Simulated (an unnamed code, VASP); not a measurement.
# Cross-check of ZrO2 between VASP and the unnamed code, part 2 of 2

Aim: how closely do two programs agree when they are given the same cell, functional and k mesh? The structure shown is the end of the unnamed-code relaxation below.

VASP 6.6.1 and the unnamed code.

So far. Step 3 (VASP: single point, PBEsol, pair 1): The run ends at a pressure of 9.09 GPa.

## 6. VASP: single point, PBEsol, pair 2

Level of this step: PBEsol; plane waves and PAW (Zr_sv, O) (VASP).

The same cell, functional, mesh and smearing now go to VASP, with its own data sets.

INCAR reads:

```
SYSTEM = ZrO2
PREC = Accurate
ENCUT = 600
EDIFF = 1E-06
NELM = 120
ISMEAR = -1
SIGMA = 0.02
LREAL = .FALSE.
ALGO = Normal
GGA = PS
NBANDS = 30
LASPH = .TRUE.
LORBIT = 11
LWAVE = .FALSE.
LCHARG = .FALSE.
ISIF = 2
GGA_COMPAT = .FALSE.
EFERMI = MIDGAP
KPAR = 2
```

POSCAR reads:

```
ZrO2
1.0
    3.5451266400      0.0000000000      0.0000000000
    0.0000000000      3.5451266400      0.0000000000
    0.0000000000      0.0000000000      5.0845127244
Zr O
2 4
Direct
    0.0000000000      0.0000000000      0.0000000000
    0.5000000000      0.5000000000      0.5000000000
    0.5000000000      0.0000000000      0.2500000000
    0.5000000000      0.0000000000      0.7500000000
    0.0000000000      0.5000000000      0.7500000000
    0.0000000000      0.5000000000      0.2500000000
```

KPOINTS reads:

```
Automatic mesh
0
Gamma
8 8 6
0 0 0
```

PAW data sets: Zr_sv and O (PBE family, release 64).

Command:

```bash
$ mpirun -np 2 vasp_std
```

Numbers of over 12 decimals in the logs are rounded to 6 here.

Log:

```text
[banner, memory and clock lines left out]
running    2 mpi-ranks, on    1 nodes
[...]
[... a notice as in an earlier step ...]

 LDA part: xc-table for (Slater+PW92), standard interpolation
 POSCAR, INCAR and KPOINTS ok, starting setup
[...]
entering main loop
       N       E                     dE             d eps       ncg     rms          rms(c)
DAV:   1     0.478382229988E+03    0.47838E+03   -0.30218E+04  3600   0.185E+03
DAV:   2    -0.371895769704E+02   -0.51557E+03   -0.49582E+03  4576   0.461E+02
DAV:   3    -0.698534397264E+02   -0.32664E+02   -0.32466E+02  5310   0.111E+02
DAV:   4    -0.713760621943E+02   -0.15226E+01   -0.15212E+01  5184   0.195E+01
[...]
DAV:  12    -0.598285545782E+02    0.10784E-03   -0.52806E-04  4118   0.153E-01    0.170E-02
DAV:  13    -0.598285573451E+02   -0.27669E-05   -0.37889E-05  4962   0.403E-02    0.137E-02
DAV:  14    -0.598285576066E+02   -0.26145E-06   -0.81397E-07  2700   0.599E-03
   1 F= -.59828558E+02 E0= -.59828558E+02  d E =0.000000E+00
```

From OUTCAR (step 6):

```text
  Total        2.6476473      2.6476473      0.1089265      0.0000000      0.0000000      0.0000000
  in kB       66.3831506     66.3831506      2.7310599      0.0000000      0.0000000      0.0000000
  external PRESSURE =      45.1657870 kB  Pullay stress =       0.0000000 kB

 POSITION                                       TOTAL-FORCE (eV/Angst)
 -----------------------------------------------------------------------------------
      0.00000      0.00000      0.00000         0.000000     -0.000000      0.000000
      1.77256      1.77256      2.54226         0.000000     -0.000000     -0.000000
      1.77256      0.00000      1.27113        -0.000000      0.000000     -0.000000
      1.77256      0.00000      3.81338         0.000000      0.000000      0.000000
      0.00000      1.77256      3.81338        -0.000000      0.000000     -0.000000
      0.00000      1.77256      1.27113         0.000000      0.000000      0.000000
 -----------------------------------------------------------------------------------
    total drift:                                0.000000      0.000000      0.000000

  FREE ENERGIE OF THE ION-ELECTRON SYSTEM (eV)
  ---------------------------------------------------
  free  energy   TOTEN  =       -59.8285576066 eV

  energy  without entropy=      -59.8285576066  energy(sigma->0) =      -59.82855761

[... 1 part as in an earlier step ...]

[... 2 further parts left out ...]
[key lines of the parts left out:]
E-fermi :   9.1178
```

The run ends at a pressure of 4.52 GPa.

## 7. Comparison

Both answers:

```csv
quantity,unnamed code,VASP,difference
pressure (GPa),4.24,4.52,-0.27
gap on the k mesh (eV),3.243,3.233,+0.009
```

A gap on the mesh is an upper bound, since the band edges may lie between its points.

## 8. The unnamed code: relaxation, PBEsol

This run makes the geometry at which the two programs are then compared. The cell compared in this pair holds 66.00 Å³, against 63.90 Å³ for the pair before.

The structure compared here is the end of the unnamed-code relaxation.

input.yaml reads:

```yaml
crystal:
  lattice:
    - [3.61674536, 0.0, 0.0]
    - [0.0, 3.61674536, 0.0]
    - [0.0, 0.0, 5.033822752]
  atoms:
    - { symbol: Zr, position: [0.0, 0.0, 0.0] }
    - { symbol: Zr, position: [0.5, 0.5, 0.5] }
    - { symbol: O, position: [0.5, 0.0, 0.25] }
    - { symbol: O, position: [0.5, 0.0, 0.75] }
    - { symbol: O, position: [0.0, 0.5, 0.75] }
    - { symbol: O, position: [0.0, 0.5, 0.25] }
kpoints:
  mp_grid: { grid: [8, 8, 6] }
scf:
  occupations: { method: fermi_dirac, width: 0.02 }
hamiltonian:
  xc: pbesol
  pseudopotentials: { kind: paw, paw: { folder: soft_1 }, xc_functional: pbe }
basis:
  ecutwfc: 600
output:
  forces: true
  stress: true
relax:
  f_tol: 0.005
  max_steps: 70
  cell: { stress_tol: 0.02, p_target: 0, fix: [a, b, alpha, beta, gamma] }
```

Command:

```bash
$ dft run input.yaml --threads 4 --pin off --max-ram 10240MiB --backend cpu --events-out ev --progress --plain --runs-dir out
```

Log:

```text
[...]
Crystal: 6 atoms, lattice volume = 65.847 Å³
Basis set: ecut = 600 eV, 2197 PW (Γ), exchange–correlation on 60×60×90 points (8 copies of the dense FFT grid, shifted against one another)
Bands: 30, of which v1, the nominal top of the filled ones, is band 24 counted from 1 (23 counted from 0)
Symmetry: 32 space group operations
[...]
k-points: 60 of 384
[...]
--- Relaxed structure (3 steps of the walk, 3 accepted, 1 SCFs on fresh bases) ---
[...]
cell:  # Å, volume = 65.9959 Å³
    - [3.61674536, 0, 0]
    - [0, 3.61674536, 0]
    - [0, 0, 5.045230]
  atoms:
    - { symbol: Zr, position: [0, 0, 0] }
    - { symbol: Zr, position: [0.5, 0.5, 0.5] }
    - { symbol: O, position: [0.5, 0, 0.25] }
    - { symbol: O, position: [0.5, 0, 0.75] }
    - { symbol: O, position: [0, 0.5, 0.75] }
    - { symbol: O, position: [0, 0.5, 0.25] }
[key lines of the parts left out:]
SCF converged after 6 iterations
Free energy (F): -10511.309921 eV
Fermi energy:    13.613375 eV
P = ⅓ Tr σ = -3.9637 GPa (-39.637 kbar)
```

Together with a second run for the bands (not shown), it took 12 s on 4 threads of Arm Neoverse V2, shared host.

## 9. VASP: single point, PBEsol, pair 3

The same cell, functional, mesh and smearing now go to VASP, with its own data sets.

INCAR is that of step 6.

POSCAR, as its differences from that of step 6:

```diff
@@ -2,5 +2,5 @@
 1.0
-    3.5451266400      0.0000000000      0.0000000000
-    0.0000000000      3.5451266400      0.0000000000
-    0.0000000000      0.0000000000      5.0845127244
+    3.6167453600      0.0000000000      0.0000000000
+    0.0000000000      3.6167453600      0.0000000000
+    0.0000000000      0.0000000000      5.0452298453
 Zr O
```

KPOINTS is that of step 6.

Command:

```bash
$ mpirun -np 2 vasp_std
```

Log:

```text
[... set-up lines as in an earlier step ...]
 entering main loop
       N       E                     dE             d eps       ncg     rms          rms(c)
DAV:   1     0.478488417231E+03    0.47849E+03   -0.30023E+04  3600   0.184E+03
DAV:   2    -0.377659160263E+02   -0.51625E+03   -0.49619E+03  4610   0.461E+02
DAV:   3    -0.700220212151E+02   -0.32256E+02   -0.32073E+02  5318   0.111E+02
DAV:   4    -0.715284175344E+02   -0.15064E+01   -0.15044E+01  5294   0.191E+01
[...]
DAV:  12    -0.598386792799E+02    0.13457E-03   -0.64831E-04  4200   0.163E-01    0.154E-02
DAV:  13    -0.598386829176E+02   -0.36377E-05   -0.43169E-05  4964   0.416E-02    0.138E-02
DAV:  14    -0.598386832256E+02   -0.30797E-06   -0.12260E-06  2908   0.709E-03
   1 F= -.59838683E+02 E0= -.59838683E+02  d E =0.000000E+00
```

From OUTCAR (step 9):

```text
  Total       -2.3580578     -2.3580578      0.0888211      0.0000000     -0.0000000      0.0000000
  in kB      -57.2464028    -57.2464028      2.1563042      0.0000000     -0.0000000      0.0000000
  external PRESSURE =     -37.4455004 kB  Pullay stress =       0.0000000 kB

 POSITION                                       TOTAL-FORCE (eV/Angst)
 -----------------------------------------------------------------------------------
      0.00000      0.00000      0.00000        -0.000000     -0.000000      0.000000
      1.80837      1.80837      2.52261         0.000000     -0.000000      0.000000
      1.80837      0.00000      1.26131        -0.000000      0.000000      0.000000
      1.80837      0.00000      3.78392         0.000000      0.000000     -0.000000
      0.00000      1.80837      3.78392         0.000000     -0.000000      0.000000
      0.00000      1.80837      1.26131        -0.000000     -0.000000     -0.000000
 -----------------------------------------------------------------------------------
    total drift:                                0.000000     -0.000000      0.000000

  FREE ENERGIE OF THE ION-ELECTRON SYSTEM (eV)
  ---------------------------------------------------
  free  energy   TOTEN  =       -59.8386832256 eV

  energy  without entropy=      -59.8386832256  energy(sigma->0) =      -59.83868323

[... 1 part as in an earlier step ...]

[... 2 further parts left out ...]
[key lines of the parts left out:]
E-fermi :   8.7352
```

The run ends at a pressure of -3.74 GPa.

## 10. Differences

Compared:

```csv
quantity,unnamed code,VASP,difference
pressure (GPa),-3.96,-3.74,-0.22
gap on the k mesh (eV),3.123,3.114,+0.009
```

A gap on the mesh is an upper bound, since the band edges may lie between its points.

## 11. Results

```json
{
  "difference in gap on the k mesh (single point, PBEsol, pair 1)": "0.0099 eV",
  "difference in gap on the k mesh (single point, PBEsol, pair 2)": "0.0093 eV",
  "difference in gap on the k mesh (single point, PBEsol, pair 3)": "0.0090 eV"
}
```

The difference in gap on the k mesh is 0.0099 eV (single point, PBEsol, pair 1), within the 0.08 eV picked in this series as the mark of a large difference. 2 further pairs of this series are not shown here. How closely two codes agree says nothing of how well the functional describes the real material.

[Lines on the potential files, build, host, timing and source positions are cut from VASP's logs without a mark.]

[Logs are printed without paths, hosts, clocks, repeated set-up lines and the standing remarks that a program may print on its own settings, such as how far it seeks lower states.]

[Hosts, paths, dates, database ids (printed as entryN), source tags and the programs' standing remarks are cut or masked in the printed files.]

[VASP runs that did not converge can be left out without a line of their own.]
